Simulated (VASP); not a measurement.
Input:

```yaml
crystal:
  lattice:
    - [2.26938, -3.93069, 0.00000]
    - [2.26938, 3.93069, 0.00000]
    - [0.00000, 0.00000, 7.03208]
  atoms:
    - { symbol: Pb, position: [0.02203, 0.02203, 0.00000] }
    - { symbol: I, position: [0.33333, 0.66667, 0.26557] }
    - { symbol: I, position: [0.66667, 0.33333, 0.73443] }
```

Method: PBEsol GGA, VASP's PBE PAW potentials (set 64) (plane waves; VASP). Numerical set-up: 480 eV cut-off, 6×6×4 Γ-centred mesh, Gaussian smearing of 0.050 eV, potentials Pb_d I.

Without a dispersion term in the relaxation, distances and binding between the weakly bound layers, chains or molecules are unreliable, and so is what depends on them. Unless said otherwise, spin-orbit coupling is left out, though it shifts the bands of the heavy elements here.

Task: What does the run give for the energy per atom (σ→0), largest force, band gap (on the k-mesh) with the smallest direct gap where there is one?

Result: 
```
Quantity                                      Value
-----------------------------------  --------------
band gap (on the k-mesh)                    2.14 eV
smallest direct gap (on the k-mesh)         2.14 eV
energy per atom (σ→0)                -3.110 eV/atom
largest force                            0.165 eV/Å
```

Total energies compare only between runs with the same potentials, cut-off and functional.

The compound is PbI2 in the 1T layered structure. This cell was strained or had an atom moved on purpose.
